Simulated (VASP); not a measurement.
# Cs2NaYBr6 (P1) in VASP: single point with r2SCAN

Aim: the single point of Cs2NaYBr6 with r2SCAN.

Everything below comes from runs of VASP 6.6.1. Logs are shortened: lines on timing, memory, paths and dates and some standing lists are left out, and cuts for length are marked.

### Step 1. The cell of the first run

The typed cell holds 10 atoms: a = 8.018 Å, b = 8.150 Å, c = 8.018 Å, α = 59.63°, β = 59.04°, γ = 59.43°.

### Step 2. Single point, r2SCAN

POSCAR

```
Cs2NaYBr6
1.0
    0.0886330000      5.6627770000      5.6761440000
    5.7540380000     -0.0065450000      5.7713220000
    5.6672890000      5.6712070000      0.0802040000
Na Br Y Cs
1 6 1 2
Direct
    0.4632880000      0.5332280000      0.4890950000
    0.7492350000      0.2253250000      0.2261550000
    0.2358570000      0.7889440000      0.2896210000
    0.1997400000      0.8138500000      0.7503510000
    0.7452280000      0.2724110000      0.7288080000
    0.2612920000      0.2637890000      0.7210270000
    0.7559880000      0.7389130000      0.2754520000
    0.9948500000      0.9879900000      0.0020430000
    0.3115070000      0.2422840000      0.1957610000
    0.7287220000      0.7373350000      0.6958440000
```

INCAR.step1

```
PREC = Accurate ; ENCUT = 520
ISMEAR = 0 ; SIGMA = 0.0446
LREAL = False ; LASPH = True
NELM = 60 ; NBANDS = 50
GGA = PE ; ALGO = Normal
EDIFF = 1E-4 ; LWAVE = True
LCHARG = False
```

INCAR.step2

```
PREC = Accurate ; ENCUT = 520
EDIFF = 1E-6 ; ISMEAR = 0
SIGMA = 0.0446 ; LREAL = False
LASPH = True ; NELM = 60
ALGO = Normal ; ISIF = 2
LWAVE = False ; LCHARG = False
METAGGA = R2SCAN ; LMIXTAU = True
NBANDS = 50 ; ISTART = 1
```

KPOINTS

```
Automatic mesh
0
Gamma
  3 3 3
  0 0.5 0.5
```

Potentials or basis: VASP PAW PBE potentials, release 64 (Na_pv, Br, Y_sv, Cs_sv).

Command:

```console
> cat potpaw_PBE.64/Na_pv/POTCAR potpaw_PBE.64/Br/POTCAR potpaw_PBE.64/Y_sv/POTCAR potpaw_PBE.64/Cs_sv/POTCAR > POTCAR
> cp INCAR.step1 INCAR
> mpirun -np 1 vasp_std > vasp.out
> cp INCAR.step2 INCAR
> mpirun -np 1 vasp_std > vasp.out
```

OUTCAR:

```text
PREC = Accurate
   ENCUT = 520
   EDIFF = 1E-6
   ISMEAR = 0
   LREAL = False
   LASPH = True
   NELM = 60
   ISIF = 2
   METAGGA = R2SCAN
   ISTART = 1

 ion  position               nearest neighbor table
   1  0.463  0.533  0.489-   3 2.45   6 2.70
   2  0.749  0.225  0.226-   8 2.62
   3  0.236  0.789  0.290-   1 2.45   8 3.05
   4  0.200  0.814  0.750-   8 2.43
   5  0.745  0.272  0.729-   8 2.97
   6  0.261  0.264  0.721-   1 2.70   8 3.08
   7  0.756  0.739  0.275-   8 2.78
   8  0.995  0.988  0.002-   4 2.43   2 2.62   7 2.78   5 2.97   3 3.05   6 3.08
   9  0.312  0.242  0.196-
  10  0.729  0.737  0.696-

  LATTYP: Found a triclinic cell.
 ALAT       =     7.9016465572
 B/A-ratio  =     1.0174434670
 C/A-ratio  =     1.0147661408
 COS(alpha) =     0.0024735171
 COS(beta)  =     0.4927742676
 COS(gamma) =     0.4944670078

  Lattice vectors:

 A1 = (  -5.5786560000,  -0.0084300000,   5.5959400000)
 A2 = (   0.0867490000,  -5.6777520000,   5.6911180000)
 A3 = (   0.0886330000,   5.6627770000,   5.6761440000)

Analysis of symmetry for initial positions (statically):
=====================================================================
 Subroutine PRICEL returns:
 Original cell was already a primitive cell.

 Routine SETGRP: Setting up the symmetry group for a
 triclinic supercell.

 Subroutine GETGRP returns: Found  1 space group operations
 (whereof  1 operations were pure point group operations)
 out of a pool of  2 trial point group operations.

The static configuration has the point symmetry C_1 .

Analysis of symmetry for dynamics (positions and initial velocities):
=====================================================================
 Subroutine PRICEL returns:
 Original cell was already a primitive cell.

 Routine SETGRP: Setting up the symmetry group for a
 triclinic supercell.

 Subroutine GETGRP returns: Found  1 space group operations
 (whereof  1 operations were pure point group operations)
 out of a pool of  2 trial point group operations.

The dynamic configuration has the point symmetry C_1 .

 Subroutine INISYM returns: Found  1 space group operations
 (whereof  1 operations are pure point group operations),
 and found     1 'primitive' translations

[... 102 lines left out ...]
   NSW    =      0    number of steps for IOM
   IBRION =     -1    ionic relax: 0-MD 1-quasi-New 2-CG
   NFREE  =      0    steps in history (QN), initial steepest desc. (CG)
   ISIF   =      2    stress and relaxation
   ISYM   =      2    0-nonsym 1-usesym 2-fastsym
   POTIM  = 0.5000    time-step for ionic-motion
   TEBEG  =    0.0;   TEEND  =   0.0 temperature during run
   PSTRESS=    0.0 pullay stress
   NELECT =      78.0000    total number of electrons
   NUPDOWN=      -1.0000    fix difference up-down
   EMIN   =  10.00;   EMAX   =-10.00  energy-range for DOS
   EFERMI =   0.00;   METHOD = LEGACY
   ISMEAR =     0;   SIGMA  =   0.04  broadening in eV -4-tet -1-fermi 0-gaus
   EFERMI_NEDOS =   21; number of points for ismear=-14 and -15
   IALGO  =     38    algorithm
   IMIX   =      4    mixing-type and parameters
     AMIX     =   0.40;   BMIX     =  1.00
     AMIX_MAG =   1.60;   BMIX_MAG =  1.00
  volume/ion in A,a.u.               =      36.51       246.41
  Fermi-wavevector in a.u.,A,eV,Ry     =   0.978634  1.849351 13.030639  0.957725
  Thomas-Fermi vector in A             =   2.109425
   LORBIT       =      0    0 simple, 1 ext, 2 COOP (PROOUT), +10 PAW based schemes
   METAGGA = R2SCAN    functional components
   LHFCALC =     F    Hartree Fock is set to
   AEXX    =    0.0000 exact exchange contribution
   IVDW    =     0    specifies the selected vdW correction
   LEPSILON=     F    determine dielectric tensor
   LRPA    =     F    only Hartree local field effects (RPA)
 non-spin polarized calculation
 Gauss-broadening in eV      SIGMA  =   0.04
  energy-cutoff  :      520.00
  volume of cell :      365.14
 maximum number of plane-waves:      9854
   NGX = 29   NGY = 31   NGZ = 29

 number of electron      77.9999998 magnetization

 Free energy of the ion-electron system (eV)
  ---------------------------------------------------
  ext. energy  EPLUGINS =         0.00000000
  ---------------------------------------------------
  free energy    TOTEN  =      -172.96438738 eV

  energy without entropy =     -172.96438738  energy(sigma->0) =     -172.96438738

 E-fermi :  -0.6204     XC(G=0):  -8.1170

 val. band max:       -0.8243533307   @ k =   0.0000   0.1667   0.1667
 cond. band min:       3.5611285770   @ k =   0.0000   0.1667   0.1667
 fundamental gap:      4.3854819077
 Fermi energy:        -0.6204219868

 k-point     1 :       0.0000    0.1667    0.1667
  band No.  band energies     occupation
      1     -43.6814      2.00000
      2     -23.4832      2.00000
      3     -23.4647      2.00000
      4     -23.4545      2.00000
      5     -23.2812      2.00000
      6     -23.0159      2.00000
[... 731 lines left out ...]
     49       6.4527      0.00000
     50       6.7361      0.00000

------------------------ aborting loop because EDIFF is reached ----------------------------------------

  FORCE on cell =-STRESS in cart. coord.  units (eV):
  Direction    XX          YY          ZZ          XY          YZ          ZX
  --------------------------------------------------------------------------------------
  -------------------------------------------------------------------------------------
  Total       12.1224938      1.5236345      0.2971693      0.5399448      0.1581310     -0.6169726
  in kB       53.1917991      6.6854941      1.3039370      2.3692018      0.6938565     -2.7071890
  external PRESSURE =      20.3937434 kB  Pullay stress =       0.0000000 kB

 VOLUME and BASIS-vectors are now :
 -----------------------------------------------------------------------------
  energy-cutoff  :      520.00
  volume of cell :      365.14
      direct lattice vectors                 reciprocal lattice vectors
     0.088633000  5.662777000  5.676144000    -0.089639597  0.088312337  0.089471295
     5.754038000 -0.006545000  5.771322000     0.086916039 -0.088079513  0.086514897
     5.667289000  5.671207000  0.080204000     0.089606659  0.088046592 -0.089238455

 POSITION                                       TOTAL-FORCE (eV/Angst)
 -----------------------------------------------------------------------------------
      5.88112      5.39377      5.74635        -0.314346      1.347847      0.028358
      2.64462      5.52385      5.57133         1.339115     -0.095202      0.224767
      6.20188      2.97294      5.91524        -0.317938     -2.123703      0.067738
      8.95308      5.38115      5.89092        -3.414647      0.004543      0.069726
      5.76388      8.35150      5.86065        -0.067871      0.523230     -0.150905
      5.62728      5.56701      3.06337         0.047087      0.104090     -1.015871
      5.87981      5.83830      8.57769        -0.561743     -0.427535      0.280962
      5.78469      5.63873     11.34908         2.470339      0.270534      0.648252
      2.53116      2.87261      3.18216         0.234771     -0.189667     -0.279880
      8.25079      8.06804      8.44754         0.585233      0.585863      0.126853
 -----------------------------------------------------------------------------------
    total drift:                                0.013358      0.013599     -0.001960

  FREE ENERGIE OF THE ION-ELECTRON SYSTEM (eV)
  ---------------------------------------------------
  free  energy   TOTEN  =      -172.9643873845 eV

  energy  without entropy=     -172.9643873845  energy(sigma->0) =     -172.96438738
```

OUTCAR.step1:

```text
PREC = Accurate
   ENCUT = 520
   ISMEAR = 0
   LREAL = False
   LASPH = True
[... 985 lines left out ...]
      5.87981      5.83830      8.57769        -0.525525     -0.375847      0.297075
      5.78469      5.63873     11.34908         2.377715      0.267258      0.599008
      2.53116      2.87261      3.18216         0.201558     -0.175412     -0.245195
      8.25079      8.06804      8.44754         0.530814      0.540773      0.114502
 -----------------------------------------------------------------------------------
    total drift:                               -0.006228     -0.003943     -0.000538

  FREE ENERGIE OF THE ION-ELECTRON SYSTEM (eV)
  ---------------------------------------------------
  free  energy   TOTEN  =       -36.3485845537 eV

  energy  without entropy=      -36.3485845537  energy(sigma->0) =      -36.34858455
```

Wall time 17 min (1 thread of Intel Xeon Platinum 8259CL at 2.50GHz (Skylake/Cascade Lake), shared host); peak memory 0.73 GiB.

What came out:

| Property | Result |
| --- | --- |
| Free energy | -172.9644 eV |
| Pressure | 2.0 GPa |
| Largest force | 3.415 eV/Å |
| Band gap on the k mesh | 4.39 eV |

Forces on the atoms (eV/Å):
```
Na  -0.314  1.348  0.028
Br   1.339 -0.095  0.225
Br  -0.318 -2.124  0.068
Br  -3.415  0.005  0.070
Br  -0.068  0.523 -0.151
Br   0.047  0.104 -1.016
Br  -0.562 -0.428  0.281
Y    2.470  0.271  0.648
Cs   0.235 -0.190 -0.280
Cs   0.585  0.586  0.127
```

Levels at points of the mesh, in eV from the valence-band top:
```csv
k point,band 35,band 36,band 37,band 38,band 39,band 40,band 41,band 42,band 43,band 44
"(0.00, 0.50, 0.50)",-0.77,-0.62,-0.53,-0.45,-0.01,4.46,4.94,5.07,5.38,6.18
```

Caveat: the stress differs along the axes, from 0 to 5 GPa; the PAW data sets were made with another functional, which shifts forces and pressure a little; spin-orbit coupling is left out, which moves the levels of the heavy elements; a shifted mesh leaves out Γ, where band edges can lie. A k mesh can miss the band edges.
